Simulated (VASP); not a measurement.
Level of theory: PBE GGA, VASP's PBE PAW potentials (set 64) (plane waves; VASP 6.6.1).

The input files of a VASP run:

KPOINTS:
```
Automatic mesh
0
Gamma
8 8 8
0 0 0
```

### INCAR
```
ALGO = Normal
EDIFF = 1E-6
ENCUT = 400
GGA = PE
ISIF = 2
ISMEAR = 0
LASPH = T
LCHARG = F
LMAXMIX = 6
LREAL = F
LWAVE = F
NELECT = 16.9
NELM = 100
PREC = Accurate
SIGMA = 0.05
SYSTEM = AuAl2
```

**POSCAR**
```
AuAl2
6.1536580
  0.0000000000   0.4900413705   0.5000000000
  0.4964905427   0.0000000000   0.5000000000
  0.4964905427   0.4900413705   0.0000000000
Al Au
2 1
Direct
  0.2500000000   0.2500000000   0.2500000000
  0.7500000000   0.7500000000   0.7500000000
 -0.0099650000   0.0099650000   0.0099650000
```

POTCAR, in this order: Al Au (PBE.64 set). Program: vasp_std.

The resulting files:

OSZICAR:
```
       N       E                     dE             d eps       ncg     rms          rms(c)
DAV:   1     0.451119052155E+02    0.45112E+02   -0.59712E+03  2432   0.925E+02
DAV:   2    -0.124666123234E+02   -0.57579E+02   -0.53089E+02  2616   0.174E+02
DAV:   3    -0.139444255016E+02   -0.14778E+01   -0.14585E+01  2848   0.274E+01
DAV:   4    -0.139565366427E+02   -0.12111E-01   -0.12106E-01  2708   0.292E+00
DAV:   5    -0.139567271367E+02   -0.19049E-03   -0.19049E-03  2884   0.389E-01    0.858E+00
DAV:   6    -0.128310930188E+02    0.11256E+01   -0.65652E+00  2524   0.284E+01    0.407E+00
DAV:   7    -0.127542797415E+02    0.76813E-01   -0.32367E-01  2404   0.662E+00    0.179E+00
DAV:   8    -0.127289140320E+02    0.25366E-01   -0.30773E-02  2628   0.132E+00    0.415E-01
DAV:   9    -0.127275218991E+02    0.13921E-02   -0.47254E-03  2596   0.815E-01    0.188E-01
DAV:  10    -0.127276636615E+02   -0.14176E-03   -0.27151E-04  2452   0.132E-01    0.351E-02
DAV:  11    -0.127276600570E+02    0.36045E-05   -0.12556E-05  2724   0.306E-02    0.121E-02
DAV:  12    -0.127276620913E+02   -0.20343E-05   -0.37833E-06  2408   0.137E-02    0.405E-03
DAV:  13    -0.127276621881E+02   -0.96807E-07   -0.65774E-07  1680   0.774E-03
   1 F= -.12727662E+02 E0= -.12726512E+02  d E =-.230098E-02
```

OUTCAR:
```
------------------------ aborting loop because EDIFF is reached ----------------------------------------
  FORCE on cell =-STRESS in cart. coord.  units (eV):
  Direction    XX          YY          ZZ          XY          YZ          ZX
  --------------------------------------------------------------------------------------
  Total       -1.8557988     -1.7181999     -1.8158683      0.0000000      0.0000000      0.0000000
  in kB      -52.4442268    -48.5557292    -51.3158034      0.0000000      0.0000000      0.0000000
  external PRESSURE =     -50.7719198 kB  Pullay stress =       0.0000000 kB
  volume of cell :       56.69
      direct lattice vectors                 reciprocal lattice vectors
     0.000000000  3.015547000  3.076829000    -0.163653640  0.165807397  0.162504969
     3.055233000  0.000000000  3.076829000     0.163653640 -0.165807397  0.162504969
     3.055233000  3.015547000  0.000000000     0.163653640  0.165807397 -0.162504969
 POSITION                                       TOTAL-FORCE (eV/Angst)
 -----------------------------------------------------------------------------------
      1.52762      1.50777      1.53841         0.204786     -0.000000     -0.000000
      4.58285      4.52332      4.61524         0.204786      0.000000      0.000000
      0.06089      3.01555      3.07683        -0.409572      0.000000      0.000000
 -----------------------------------------------------------------------------------
    total drift:                               -0.000085     -0.000001     -0.000000
  FREE ENERGIE OF THE ION-ELECTRON SYSTEM (eV)
  ---------------------------------------------------
  free  energy   TOTEN  =       -12.7276621881 eV

  energy  without entropy=      -12.7253612101  energy(sigma->0) =      -12.72651170
```
(Selected blocks of OUTCAR.)

The cell is charged (+0.1), with a uniform compensating background, so its total energy and pressure can't be compared directly with those of the neutral cell.

The compound is AuAl2 in the fluorite structure. The cell was not relaxed at this level: it is strained away from cubic, and atoms are displaced from their ideal sites. The run is one of a series of settings (ISMEAR = 0, NELECT = 16.9, SIGMA = 0.05 against the base run), some of them coarse on purpose. The electron count is fractional (16.9) and the run is not spin-polarised, so some band must be partly filled, which forces a metal.
